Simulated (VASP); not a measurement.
# ThS2 (Fm-3m) in VASP: notebook, part 2 of 2

VASP 6.6.1.

## 3. Single point, PBE

This run uses another cell than the first one, of 24.80 Å³/atom.

INCAR reads:

```
PREC = Accurate
ENCUT = 500
EDIFF = 1E-6
ISMEAR = 0
SIGMA = 0.05
LREAL = False
LASPH = True
NELM = 200
ALGO = Normal
ISIF = 2
LWAVE = False
LCHARG = False
GGA = PE
NBANDS = 19
GGA_COMPAT = False
LMAXMIX = 6
```

KPOINTS reads:

```
regular mesh
0
Gamma
  6 6 6
```

POSCAR reads:

```
ThS2
1.0
    0.0000000000      3.3384136409      3.3384136409
    3.3384136409      0.0000000000      3.3384136409
    3.3384136409      3.3384136409      0.0000000000
Th S
1 2
Direct
    0.0000000000      0.0000000000      0.0000000000
    0.2500000000      0.2500000000      0.2500000000
    0.7500000000      0.7500000000      0.7500000000
```

Potentials or basis: VASP PAW PBE potentials, release 64 (Th, S).

Started as:

```sh
cat potpaw_PBE.64/Th/POTCAR potpaw_PBE.64/S/POTCAR > POTCAR
mpirun -np 1 vasp_std > vasp.out
```

OUTCAR:

```text
PREC = Accurate
   ENCUT = 500
   EDIFF = 1E-6
   ISMEAR = 0
   LREAL = False
   LASPH = True
   NELM = 200
   ISIF = 2
   GGA = PE

 ion  position               nearest neighbor table
   1  0.000  0.000  0.000-   3 2.89   3 2.89   3 2.89   2 2.89   2 2.89   2 2.89   3 2.89   2 2.89

   2  0.250  0.250  0.250-   1 2.89   1 2.89   1 2.89   1 2.89
   3  0.750  0.750  0.750-   1 2.89   1 2.89   1 2.89   1 2.89

  LATTYP: Found a face centered cubic cell.
 ALAT       =     6.6768272818

  Lattice vectors:

 A1 = (   0.0000000000,   3.3384136409,   3.3384136409)
 A2 = (   3.3384136409,   0.0000000000,   3.3384136409)
 A3 = (   3.3384136409,   3.3384136409,   0.0000000000)

Analysis of symmetry for initial positions (statically):
=====================================================================
 Subroutine PRICEL returns:
 Original cell was already a primitive cell.

 Routine SETGRP: Setting up the symmetry group for a
 face centered cubic supercell.

 Subroutine GETGRP returns: Found 48 space group operations
 (whereof 48 operations were pure point group operations)
[... 155 lines left out ...]

  energy without entropy =      -21.76171948  energy(sigma->0) =      -21.76171948

 E-fermi :   4.9438     XC(G=0):  -9.8009

 val. band max:        4.6981903693   @ k =  -0.1667   0.1667   0.0000
 cond. band min:       7.2826325149   @ k =   0.0000   0.0000   0.0000
 fundamental gap:      2.5844421457
 Fermi energy:         4.9437960950

 k-point     1 :       0.0000    0.0000    0.0000
  band No.  band energies     occupation
      1     -33.7193      2.00000
      2     -11.6257      2.00000
      3     -11.6257      2.00000
      4     -11.6257      2.00000
      5      -7.5423      2.00000
      6      -5.5641      2.00000
[... 329 lines left out ...]
      6      -5.7784      2.00000
[... 11 lines left out ...]
     18       8.5531      0.00000
     19       8.7198      0.00000

------------------------ aborting loop because EDIFF is reached ----------------------------------------

  FORCE on cell =-STRESS in cart. coord.  units (eV):
  Direction    XX          YY          ZZ          XY          YZ          ZX
  --------------------------------------------------------------------------------------
  -------------------------------------------------------------------------------------
  Total       -0.0216835     -0.0216835     -0.0216835     -0.0000000     -0.0000000      0.0000000
  in kB       -0.4668622     -0.4668622     -0.4668622     -0.0000000     -0.0000000      0.0000000
  external PRESSURE =      -0.4668622 kB  Pullay stress =       0.0000000 kB

 VOLUME and BASIS-vectors are now :
 -----------------------------------------------------------------------------
  energy-cutoff  :      500.00
  volume of cell :       74.41
      direct lattice vectors                 reciprocal lattice vectors
     0.000000000  3.338413641  3.338413641    -0.149771734  0.149771734  0.149771734
     3.338413641  0.000000000  3.338413641     0.149771734 -0.149771734  0.149771734
     3.338413641  3.338413641  0.000000000     0.149771734  0.149771734 -0.149771734

 POSITION                                       TOTAL-FORCE (eV/Angst)
 -----------------------------------------------------------------------------------
      0.00000      0.00000      0.00000         0.000000      0.000000      0.000000
      1.66921      1.66921      1.66921         0.000000      0.000000     -0.000000
      5.00762      5.00762      5.00762        -0.000000     -0.000000      0.000000
 -----------------------------------------------------------------------------------
    total drift:                                0.000000      0.000000      0.000000

  FREE ENERGIE OF THE ION-ELECTRON SYSTEM (eV)
  ---------------------------------------------------
  free  energy   TOTEN  =       -21.7617194830 eV

  energy  without entropy=      -21.7617194830  energy(sigma->0) =      -21.76171948
```

OSZICAR:

```text
N       E                     dE             d eps       ncg     rms          rms(c)
DAV:   1     0.199448761870E+03    0.19945E+03   -0.10297E+04   608   0.113E+03
DAV:   2     0.144685317274E+01   -0.19800E+03   -0.19103E+03   823   0.238E+02
DAV:   3    -0.227520826329E+02   -0.24199E+02   -0.23789E+02   755   0.903E+01
DAV:   4    -0.237559400119E+02   -0.10039E+01   -0.10032E+01  1192   0.178E+01
DAV:   5    -0.237606006828E+02   -0.46607E-02   -0.46598E-02   823   0.125E+00    0.306E+01
DAV:   6    -0.217344946064E+02    0.20261E+01   -0.70748E+00   854   0.129E+01    0.234E+01
DAV:   7    -0.218063626996E+02   -0.71868E-01   -0.24733E+00   959   0.809E+00    0.139E+01
DAV:   8    -0.218423913774E+02   -0.36029E-01   -0.16927E+00   836   0.677E+00    0.388E+00
DAV:   9    -0.217608286293E+02    0.81563E-01   -0.60019E-01   831   0.384E+00    0.477E-01
DAV:  10    -0.217615209977E+02   -0.69237E-03   -0.16650E-02   836   0.841E-01    0.882E-01
DAV:  11    -0.217617188496E+02   -0.19785E-03   -0.72793E-03   948   0.454E-01    0.752E-01
DAV:  12    -0.217616851603E+02    0.33689E-04   -0.26543E-04   847   0.117E-01    0.209E-01
DAV:  13    -0.217617132845E+02   -0.28124E-04   -0.15309E-04   885   0.652E-02    0.550E-02
DAV:  14    -0.217617195554E+02   -0.62709E-05   -0.17660E-05   949   0.235E-02    0.732E-03
DAV:  15    -0.217617194830E+02    0.72375E-07   -0.39937E-06   853   0.136E-02
   1 F= -.21761719E+02 E0= -.21761719E+02  d E =-.525075E-13
```

It took 17 s on 1 thread of Intel Xeon Platinum 8488C (Sapphire Rapids), shared host; peak memory 0.22 GiB.

Results:

```yaml
Free_energy: -21.7617 eV
Pressure: 0.0 GPa
Band_gap_on_the_k_mesh: 2.58 eV (least direct gap 2.62 eV)
```

Caveat: spin-orbit coupling is left out, which moves the levels of the heavy elements.

## 4. Single point, PBE (24.71 Å³/atom)

This run uses another cell than the first one, of 24.71 Å³/atom.

INCAR reads:

```
SYSTEM = ThS2
ALGO = Normal
EDIFF = 1E-6
ENCUT = 500
GGA = PE
GGA_COMPAT = .FALSE.
ISIF = 2
ISMEAR = 0
LASPH = .TRUE.
LCHARG = .FALSE.
LMAXMIX = 6
LREAL = .FALSE.
LWAVE = .FALSE.
NBANDS = 19
NELM = 200
PREC = Accurate
SIGMA = 0.05
```

KPOINTS reads:

```
k-points
0
G
  6 6 6
  0 0 0
```

POSCAR reads:

```
ThS2
1.0
    0.0000000000      3.3339564745      3.3339564745
    3.3339564745      0.0000000000      3.3339564745
    3.3339564745      3.3339564745      0.0000000000
Th S
1 2
Direct
    0.0000000000      0.0000000000      0.0000000000
    0.2500000000      0.2500000000      0.2500000000
    0.7500000000      0.7500000000      0.7500000000
```

Started as:

```sh
cat potpaw_PBE.64/Th/POTCAR potpaw_PBE.64/S/POTCAR > POTCAR
mpirun -np 1 vasp_std > vasp.out
```

Wall time 17 s (1 thread of Intel Xeon Platinum 8488C (Sapphire Rapids), shared host); peak memory 0.22 GiB.

Results (log left out):

```
Free energy            : -21.7614 eV
Pressure               : 0.3 GPa
Band gap on the k mesh : 2.58 eV (least direct gap 2.62 eV)
```

Levels at points of the mesh, in eV from the valence-band top:
| k point | band 9 | band 10 | band 11 | band 12 | band 13 | band 14 | band 15 | band 16 |
| --- | --- | --- | --- | --- | --- | --- | --- | --- |
| (0.00, 0.00, 0.00) | -3.63 | -0.25 | -0.25 | -0.25 | 2.58 | 2.58 | 3.77 | 3.77 |
| (0.50, 0.00, 0.00) | -1.87 | -1.62 | -1.09 | -1.09 | 2.91 | 3.45 | 3.45 | 3.45 |
| (0.50, 0.50, 0.00) | -2.07 | -0.65 | -0.65 | -0.02 | 2.60 | 2.91 | 3.38 | 3.38 |

Caveat: spin-orbit coupling is left out, which moves the levels of the heavy elements.

## 5. Single point, PBE (24.79 Å³/atom)

This run uses another cell than the first one, of 24.79 Å³/atom.

INCAR is that of step 4.

KPOINTS is that of step 4.

POSCAR reads:

```
ThS2
1.0
    0.0000000000      3.3378280476      3.3378280476
    3.3378280476      0.0000000000      3.3378280476
    3.3378280476      3.3378280476      0.0000000000
Th S
1 2
Direct
    0.0000000000      0.0000000000      0.0000000000
    0.2500000000      0.2500000000      0.2500000000
    0.7500000000      0.7500000000      0.7500000000
```

Potentials or basis: VASP PAW PBE potentials, release 64 (Th, S).

Started as:

```sh
cat potpaw_PBE.64/Th/POTCAR potpaw_PBE.64/S/POTCAR > POTCAR
mpirun -np 1 vasp_std > vasp.out
```

OUTCAR:

```text
SYSTEM = ThS2
   EDIFF = 1E-6
   ENCUT = 500
   GGA = PE
   ISIF = 2
   ISMEAR = 0
   LASPH = .TRUE.
   LREAL = .FALSE.
   NELM = 200
   PREC = Accurate

 ion  position               nearest neighbor table
   1  0.000  0.000  0.000-   3 2.89   3 2.89   3 2.89   2 2.89   3 2.89   2 2.89   2 2.89   2 2.89

   2  0.250  0.250  0.250-   1 2.89   1 2.89   1 2.89   1 2.89
   3  0.750  0.750  0.750-   1 2.89   1 2.89   1 2.89   1 2.89

  LATTYP: Found a face centered cubic cell.
 ALAT       =     6.6756560952

  Lattice vectors:

 A1 = (   0.0000000000,   3.3378280476,   3.3378280476)
 A2 = (   3.3378280476,   0.0000000000,   3.3378280476)
 A3 = (   3.3378280476,   3.3378280476,   0.0000000000)

Analysis of symmetry for initial positions (statically):
=====================================================================
 Subroutine PRICEL returns:
 Original cell was already a primitive cell.

 Routine SETGRP: Setting up the symmetry group for a
 face centered cubic supercell.

 Subroutine GETGRP returns: Found 48 space group operations
 (whereof 48 operations were pure point group operations)
[... 154 lines left out ...]
  free energy    TOTEN  =       -21.76172600 eV

  energy without entropy =      -21.76172600  energy(sigma->0) =      -21.76172600

 E-fermi :   4.9322     XC(G=0):  -9.8033

 val. band max:        4.7031961787   @ k =  -0.1667   0.1667   0.0000
 cond. band min:       7.2871199016   @ k =   0.0000   0.0000   0.0000
 fundamental gap:      2.5839237228
 Fermi energy:         4.9321919631

 k-point     1 :       0.0000    0.0000    0.0000
  band No.  band energies     occupation
      1     -33.7121      2.00000
      2     -11.6192      2.00000
      3     -11.6192      2.00000
      4     -11.6192      2.00000
      5      -7.5396      2.00000
      6      -5.5598      2.00000
[... 329 lines left out ...]
      6      -5.7732      2.00000
[... 11 lines left out ...]
     18       8.5604      0.00000
     19       8.7266      0.00000

------------------------ aborting loop because EDIFF is reached ----------------------------------------

  FORCE on cell =-STRESS in cart. coord.  units (eV):
  Direction    XX          YY          ZZ          XY          YZ          ZX
  --------------------------------------------------------------------------------------
  -------------------------------------------------------------------------------------
  Total       -0.0000597     -0.0000597     -0.0000597     -0.0000000     -0.0000000      0.0000000
  in kB       -0.0012862     -0.0012862     -0.0012862     -0.0000000     -0.0000000      0.0000000
  external PRESSURE =      -0.0012862 kB  Pullay stress =       0.0000000 kB

 VOLUME and BASIS-vectors are now :
 -----------------------------------------------------------------------------
  energy-cutoff  :      500.00
  volume of cell :       74.37
      direct lattice vectors                 reciprocal lattice vectors
     0.000000000  3.337828048  3.337828048    -0.149798010  0.149798010  0.149798010
     3.337828048  0.000000000  3.337828048     0.149798010 -0.149798010  0.149798010
     3.337828048  3.337828048  0.000000000     0.149798010  0.149798010 -0.149798010

 POSITION                                       TOTAL-FORCE (eV/Angst)
 -----------------------------------------------------------------------------------
      0.00000      0.00000      0.00000        -0.000000      0.000000     -0.000000
      1.66891      1.66891      1.66891         0.000000      0.000000     -0.000000
      5.00674      5.00674      5.00674        -0.000000     -0.000000      0.000000
 -----------------------------------------------------------------------------------
    total drift:                                0.000000      0.000000      0.000000

  FREE ENERGIE OF THE ION-ELECTRON SYSTEM (eV)
  ---------------------------------------------------
  free  energy   TOTEN  =       -21.7617260042 eV

  energy  without entropy=      -21.7617260042  energy(sigma->0) =      -21.76172600
```

OSZICAR:

```text
N       E                     dE             d eps       ncg     rms          rms(c)
DAV:   1     0.199498069590E+03    0.19950E+03   -0.10301E+04   608   0.113E+03
DAV:   2     0.145128938583E+01   -0.19805E+03   -0.19107E+03   823   0.238E+02
DAV:   3    -0.227504569775E+02   -0.24202E+02   -0.23791E+02   755   0.903E+01
DAV:   4    -0.237544812617E+02   -0.10040E+01   -0.10033E+01  1192   0.178E+01
DAV:   5    -0.237591422556E+02   -0.46610E-02   -0.46601E-02   823   0.125E+00    0.306E+01
DAV:   6    -0.217345542788E+02    0.20246E+01   -0.70682E+00   854   0.129E+01    0.234E+01
DAV:   7    -0.218064984210E+02   -0.71944E-01   -0.24743E+00   956   0.809E+00    0.139E+01
DAV:   8    -0.218422199174E+02   -0.35721E-01   -0.16922E+00   836   0.678E+00    0.388E+00
DAV:   9    -0.217608376271E+02    0.81382E-01   -0.59894E-01   828   0.384E+00    0.477E-01
DAV:  10    -0.217615297506E+02   -0.69212E-03   -0.16579E-02   831   0.840E-01    0.882E-01
DAV:  11    -0.217617272521E+02   -0.19750E-03   -0.73201E-03   950   0.455E-01    0.756E-01
DAV:  12    -0.217616918141E+02    0.35438E-04   -0.26660E-04   842   0.118E-01    0.210E-01
DAV:  13    -0.217617198035E+02   -0.27989E-04   -0.15445E-04   898   0.656E-02    0.554E-02
DAV:  14    -0.217617260496E+02   -0.62461E-05   -0.17508E-05   944   0.234E-02    0.711E-03
DAV:  15    -0.217617260042E+02    0.45364E-07   -0.39165E-06   850   0.135E-02
   1 F= -.21761726E+02 E0= -.21761726E+02  d E =-.123113E-11
```

stdout:

```text
POSCAR found type information on POSCAR ThS
 POSCAR found :  2 types and       3 ions
 scaLAPACK will be used
 LDA part: xc-table for (Slater+PW92), standard interpolation
 POSCAR, INCAR and KPOINTS ok, starting setup
 FFT: planning ... GRIDC
 FFT: planning ... GRID_SOFT
 FFT: planning ... GRID
 WAVECAR not read
 entering main loop
```

Wall time 17 s (1 thread of Intel Xeon Platinum 8488C (Sapphire Rapids), shared host); peak memory 0.22 GiB.

What came out:

| Item | Value |
| --- | --- |
| Free energy | -21.7617 eV |
| Pressure | 0.0 GPa |
| Band gap on the k mesh | 2.58 eV (least direct gap 2.62 eV) |

Levels at points of the mesh, in eV from the valence-band top:
```tsv
k point	band 9	band 10	band 11	band 12	band 13	band 14	band 15	band 16
(0.00, 0.00, 0.00)	-3.61	-0.25	-0.25	-0.25	2.58	2.58	3.76	3.76
(0.50, 0.00, 0.00)	-1.86	-1.61	-1.08	-1.08	2.90	3.44	3.44	3.45
(0.50, 0.50, 0.00)	-2.06	-0.65	-0.65	-0.02	2.60	2.90	3.37	3.37
```

Caveat: spin-orbit coupling is left out, which moves the levels of the heavy elements.

## 6. Overview

```tsv
cell	gap on the mesh (eV)	pressure (GPa)
a = 4.657 Å, angles 60.0°, 3 atoms	2.54	3.9
a = 4.721 Å, angles 60.0°, 3 atoms	2.58	0.0
a = 4.715 Å, angles 60.0°, 3 atoms	2.58	0.3
a = 4.720 Å, angles 60.0°, 3 atoms	2.58	0.0
```

Alike in all rows: task single point; level PBE; potentials or basis VASP PAW PBE potentials, release 64 (Th, S); no spin polarisation; k mesh 6 × 6 × 6; cutoff (eV) 500; smearing gaussian 0.05 eV.

Caveats: spin-orbit coupling is left out, which moves the levels of the heavy elements; the cell stands under pressure (at least some runs).

Total energies depend on the potentials used, so only differences within one code and one set of settings carry meaning.
